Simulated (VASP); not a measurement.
Computed with PBE GGA, VASP's PBE PAW potentials (set 64) (plane waves; VASP).

Input for VASP

**KPOINTS**
```
kpoints
0
G
 5 3 1
0 0 0
```

### INCAR
```
ALGO  =  Normal
DIPOL  =  0.5 0.5 0.5
EDIFF  =  1E-5
EDIFFG  =  -0.03
ENCUT  =  400
GGA  =  PE
IBRION  =  2
IDIPOL  =  3
ISIF  =  2
ISMEAR  =  0
LASPH  =  T
LCHARG  =  F
LDIPOL  =  T
LMAXMIX  =  4
LREAL  =  F
LWAVE  =  T
NELM  =  100
NELMIN  =  4
NSW  =  50
PREC  =  Normal
SIGMA  =  0.05
SYSTEM  =  BaS(110) slab
```

POSCAR:
```
BaS(110) slab
1.0
  4.5650117820   0.0000000000   0.0000000000
  0.0000000000   6.4559020486   0.0000000000
  0.0000000000   0.0000000000  33.4147477831
Ba S
8 8
direct
  0.0000000000   0.0000000000   0.2609210000
  0.5000000000   0.5000000000   0.3292290000
  0.0000000000   0.0000000000   0.3975370000
  0.5000000000   0.5000000000   0.4658460000
  0.0000000000   0.0000000000   0.5341540000
  0.5000000000   0.5000000000   0.6024630000
  0.0000000000   0.0000000000   0.6707710000
  0.5000000000   0.5000000000   0.7390790000
  0.5000000000   0.0000000000   0.3292290000
  0.0000000000   0.5000000000   0.2609210000
  0.5000000000   0.0000000000   0.4658460000
  0.0000000000   0.5000000000   0.3975370000
  0.5000000000   0.0000000000   0.6024630000
  0.0000000000   0.5000000000   0.5341540000
  0.5000000000   0.0000000000   0.7390790000
  0.0000000000   0.5000000000   0.6707710000
```

POTCAR, in this order: Ba_sv S (PBE.64 set). Program: vasp_std.

Output

**OSZICAR**
```
...
DAV:   9    -0.788822950972E+02    0.61892E-01   -0.18589E-01  1136   0.131E+00    0.691E-01
DAV:  10    -0.788785392940E+02    0.37558E-02   -0.38575E-02  1160   0.429E-01    0.414E-01
DAV:  11    -0.788736202523E+02    0.49190E-02   -0.20315E-02  1064   0.360E-01    0.265E-01
DAV:  12    -0.788732124586E+02    0.40779E-03   -0.13111E-02  1120   0.260E-01    0.228E-01
DAV:  13    -0.788759249723E+02   -0.27125E-02   -0.17656E-03  1240   0.101E-01    0.125E-01
DAV:  14    -0.788789449201E+02   -0.30199E-02   -0.10708E-03   980   0.759E-02    0.466E-02
DAV:  15    -0.788811889009E+02   -0.22440E-02   -0.74135E-04  1084   0.629E-02    0.667E-02
DAV:  16    -0.788825768137E+02   -0.13879E-02   -0.26173E-04   976   0.364E-02    0.352E-02
DAV:  17    -0.788828263309E+02   -0.24952E-03   -0.37134E-05   792   0.135E-02    0.235E-02
DAV:  18    -0.788829482538E+02   -0.12192E-03   -0.12670E-05   692   0.841E-03    0.178E-02
DAV:  19    -0.788832234389E+02   -0.27519E-03   -0.41121E-05   744   0.125E-02    0.791E-03
DAV:  20    -0.788832455311E+02   -0.22092E-04   -0.67742E-06   728   0.525E-03    0.107E-02
DAV:  21    -0.788833309405E+02   -0.85409E-04   -0.46017E-06   648   0.491E-03    0.582E-03
DAV:  22    -0.788833926160E+02   -0.61676E-04   -0.13935E-05   700   0.461E-03    0.635E-03
DAV:  23    -0.788834064829E+02   -0.13867E-04   -0.72189E-07   628   0.212E-03    0.345E-03
DAV:  24    -0.788834865839E+02   -0.80101E-04   -0.10348E-05   668   0.510E-03    0.718E-03
DAV:  25    -0.788834873976E+02   -0.81369E-06   -0.10833E-06   640   0.301E-03
   1 F= -.78883487E+02 E0= -.78883487E+02  d E =-.788835E+02
       N       E                     dE             d eps       ncg     rms          rms(c)
DAV:   1    -0.789538062399E+02   -0.70320E-01   -0.70894E+00   912   0.670E+00    0.138E+00
DAV:   2    -0.789751222843E+02   -0.21316E-01   -0.25938E-01  1020   0.149E+00    0.511E-01
DAV:   3    -0.789745604970E+02    0.56179E-03   -0.10010E-02  1380   0.249E-01    0.359E-01
DAV:   4    -0.789741541488E+02    0.40635E-03   -0.20667E-03  1072   0.121E-01    0.188E-01
DAV:   5    -0.789742597465E+02   -0.10560E-03   -0.82525E-04  1128   0.747E-02    0.664E-02
DAV:   6    -0.789743038395E+02   -0.44093E-04   -0.86057E-05   876   0.231E-02    0.348E-02
DAV:   7    -0.789743380591E+02   -0.34220E-04   -0.31975E-05   836   0.139E-02    0.997E-03
DAV:   8    -0.789743560053E+02   -0.17946E-04   -0.53233E-06   660   0.670E-03    0.757E-03
DAV:   9    -0.789743733598E+02   -0.17355E-04   -0.52031E-06   640   0.537E-03    0.434E-03
DAV:  10    -0.789743847459E+02   -0.11386E-04   -0.16875E-06   636   0.317E-03    0.251E-03
DAV:  11    -0.789743925905E+02   -0.78446E-05   -0.14197E-06   640   0.205E-03
   2 F= -.78974393E+02 E0= -.78974393E+02  d E =-.909052E-01
       N       E                     dE             d eps       ncg     rms          rms(c)
DAV:   1    -0.789087479172E+02    0.65637E-01   -0.63796E+01   920   0.202E+01    0.543E+00
DAV:   2    -0.791235443195E+02   -0.21480E+00   -0.25624E+00  1032   0.463E+00    0.193E+00
DAV:   3    -0.791190004854E+02    0.45438E-02   -0.10146E-01  1376   0.809E-01    0.147E+00
DAV:   4    -0.791150701356E+02    0.39303E-02   -0.15907E-02   988   0.346E-01    0.777E-01
DAV:   5    -0.791158660669E+02   -0.79593E-03   -0.98107E-03  1092   0.272E-01    0.207E-01
DAV:   6    -0.791164816295E+02   -0.61556E-03   -0.14350E-03  1088   0.968E-02    0.128E-01
DAV:   7    -0.791166244711E+02   -0.14284E-03   -0.20874E-04  1056   0.306E-02    0.734E-02
DAV:   8    -0.791167541559E+02   -0.12968E-03   -0.27809E-05   716   0.157E-02    0.583E-02
DAV:   9    -0.791168787798E+02   -0.12462E-03   -0.39522E-05   804   0.164E-02    0.224E-02
DAV:  10    -0.791169355590E+02   -0.56779E-04   -0.11120E-05   692   0.778E-03    0.647E-03
DAV:  11    -0.791169596589E+02   -0.24100E-04   -0.45089E-06   664   0.463E-03    0.295E-03
DAV:  12    -0.791169955833E+02   -0.35924E-04   -0.95878E-06   696   0.449E-03    0.450E-03
DAV:  13    -0.791170105132E+02   -0.14930E-04   -0.38314E-06   672   0.284E-03    0.474E-03
DAV:  14    -0.791170159884E+02   -0.54752E-05   -0.15481E-06   648   0.212E-03
   3 F= -.79117016E+02 E0= -.79117016E+02  d E =-.233529E+00
       N       E                     dE             d eps       ncg     rms          rms(c)
DAV:   1    -0.791143753811E+02    0.26351E-02   -0.18506E+00   924   0.342E+00    0.712E-01
DAV:   2    -0.791199477659E+02   -0.55724E-02   -0.68625E-02  1040   0.764E-01    0.259E-01
DAV:   3    -0.791197737522E+02    0.17401E-03   -0.25806E-03  1388   0.125E-01    0.178E-01
DAV:   4    -0.791196531459E+02    0.12061E-03   -0.60722E-04  1016   0.660E-02    0.885E-02
DAV:   5    -0.791196818975E+02   -0.28752E-04   -0.18832E-04  1052   0.349E-02    0.318E-02
DAV:   6    -0.791196894889E+02   -0.75914E-05   -0.16589E-05   708   0.103E-02
   4 F= -.79119689E+02 E0= -.79119689E+02  d E =-.236202E+00
       N       E                     dE             d eps       ncg     rms          rms(c)
DAV:   1    -0.791195690529E+02    0.11284E-03   -0.57386E-02   964   0.603E-01    0.120E-01
DAV:   2    -0.791197368581E+02   -0.16781E-03   -0.20905E-03  1036   0.134E-01    0.436E-02
DAV:   3    -0.791197307276E+02    0.61305E-05   -0.79212E-05  1168   0.221E-02    0.285E-02
DAV:   4    -0.791197274422E+02    0.32854E-05   -0.19065E-05   704   0.126E-02
   5 F= -.79119727E+02 E0= -.79119727E+02  d E =-.236240E+00
       N       E                     dE             d eps       ncg     rms          rms(c)
DAV:   1    -0.791218380745E+02   -0.21073E-02   -0.46593E-01   920   0.168E+00    0.427E-01
DAV:   2    -0.791235026799E+02   -0.16646E-02   -0.20726E-02  1072   0.403E-01    0.171E-01
DAV:   3    -0.791233710772E+02    0.13160E-03   -0.68648E-04  1272   0.685E-02    0.119E-01
DAV:   4    -0.791232596615E+02    0.11142E-03   -0.35147E-04  1016   0.500E-02    0.670E-02
DAV:   5    -0.791232572536E+02    0.24079E-05   -0.99899E-05  1008   0.242E-02
   6 F= -.79123257E+02 E0= -.79123257E+02  d E =-.352981E-02
       N       E                     dE             d eps       ncg     rms          rms(c)
DAV:   1    -0.791225012094E+02    0.75845E-03   -0.83134E-01   920   0.224E+00    0.572E-01
DAV:   2    -0.791254540645E+02   -0.29529E-02   -0.37178E-02  1072   0.539E-01    0.234E-01
DAV:   3    -0.791252081304E+02    0.24593E-03   -0.12273E-03  1312   0.916E-02    0.163E-01
DAV:   4    -0.791249913471E+02    0.21678E-03   -0.65627E-04  1016   0.677E-02    0.914E-02
DAV:   5    -0.791249837131E+02    0.76340E-05   -0.19319E-04  1072   0.333E-02    0.248E-02
DAV:   6    -0.791249796384E+02    0.40746E-05   -0.80086E-06   656   0.811E-03
   7 F= -.79124980E+02 E0= -.79124980E+02  d E =-.525220E-02
       N       E                     dE             d eps       ncg     rms          rms(c)
DAV:   1    -0.791253306668E+02   -0.34695E-03   -0.26360E-01   916   0.134E+00    0.239E-01
DAV:   2    -0.791260982360E+02   -0.76757E-03   -0.96951E-03  1024   0.299E-01    0.107E-01
DAV:   3    -0.791260888002E+02    0.94358E-05   -0.41104E-04  1352   0.539E-02    0.705E-02
DAV:   4    -0.791260676228E+02    0.21177E-04   -0.76870E-05   904   0.262E-02    0.460E-02
DAV:   5    -0.791260678285E+02   -0.20561E-06   -0.43324E-05   864   0.222E-02
   8 F= -.79126068E+02 E0= -.79126068E+02  d E =-.108819E-02
       N       E                     dE             d eps       ncg     rms          rms(c)
DAV:   1    -0.791258102183E+02    0.25740E-03   -0.23799E-01   916   0.128E+00    0.234E-01
DAV:   2    -0.791264992960E+02   -0.68908E-03   -0.87984E-03  1048   0.284E-01    0.993E-02
DAV:   3    -0.791264919396E+02    0.73564E-05   -0.37043E-04  1360   0.514E-02    0.633E-02
DAV:   4    -0.791264741037E+02    0.17836E-04   -0.70095E-05   904   0.252E-02    0.411E-02
DAV:   5    -0.791264743296E+02   -0.22596E-06   -0.37179E-05   872   0.207E-02
   9 F= -.79126474E+02 E0= -.79126474E+02  d E =-.149469E-02
```

OUTCAR:
```
------------------------ aborting loop because EDIFF is reached ----------------------------------------
  FORCE on cell =-STRESS in cart. coord.  units (eV):
  Direction    XX          YY          ZZ          XY          YZ          ZX
  --------------------------------------------------------------------------------------
  Total        2.4152299     -5.6201533     -0.6505017      0.0000000      0.0000000      0.0000000
  in kB        3.9294524     -9.1436948     -1.0583321      0.0000000      0.0000000      0.0000000
  external PRESSURE =      -2.0908582 kB  Pullay stress =       0.0000000 kB
  volume of cell :      984.78
      direct lattice vectors                 reciprocal lattice vectors
     4.565011782  0.000000000  0.000000000     0.219057485  0.000000000  0.000000000
     0.000000000  6.455902049  0.000000000     0.000000000  0.154897022  0.000000000
     0.000000000  0.000000000 33.414747783     0.000000000  0.000000000  0.029926906
  FREE ENERGIE OF THE ION-ELECTRON SYSTEM (eV)
  ---------------------------------------------------
  free  energy   TOTEN  =       -79.1264743296 eV

  energy  without entropy=      -79.1264743296  energy(sigma->0) =      -79.12647433

 reached required accuracy - stopping structural energy minimisation
```
(Selected blocks of OUTCAR.)

File CONTCAR:
```
BaS(110) slab
   1.00000000000000
     4.5650117820000000    0.0000000000000000    0.0000000000000000
     0.0000000000000000    6.4559020485999996    0.0000000000000000
     0.0000000000000000    0.0000000000000000   33.4147477830999975
  Ba              S
     8     8
Direct
     0.0000000000000000    0.0000000000000000    0.2645205653869959
     0.5000000000000000    0.5000000000000000    0.3259636701312141
     0.0000000000000000    0.0000000000000000    0.3981881993364570
     0.5000000000000000    0.5000000000000000    0.4650716615682563
     0.0000000000000000    0.0000000000000000    0.5349283384317439
     0.5000000000000000    0.5000000000000000    0.6018118006635430
     0.0000000000000000    0.0000000000000000    0.6740363298687858
     0.5000000000000000    0.5000000000000000    0.7354794346130041
     0.5000000000000000    0.0000000000000000    0.3257568599844289
     0.0000000000000000    0.5000000000000000    0.2637891095592086
     0.5000000000000000    0.0000000000000000    0.4646631091800629
     0.0000000000000000    0.5000000000000000    0.3984623876774913
     0.5000000000000000    0.0000000000000000    0.6015376123225086
     0.0000000000000000    0.5000000000000000    0.5353368908199371
     0.5000000000000000    0.0000000000000000    0.7362108904407916
     0.0000000000000000    0.5000000000000000    0.6742431400155711
```

The cell is a thin slab with vacuum, built from BaS (rock salt): (110) face.
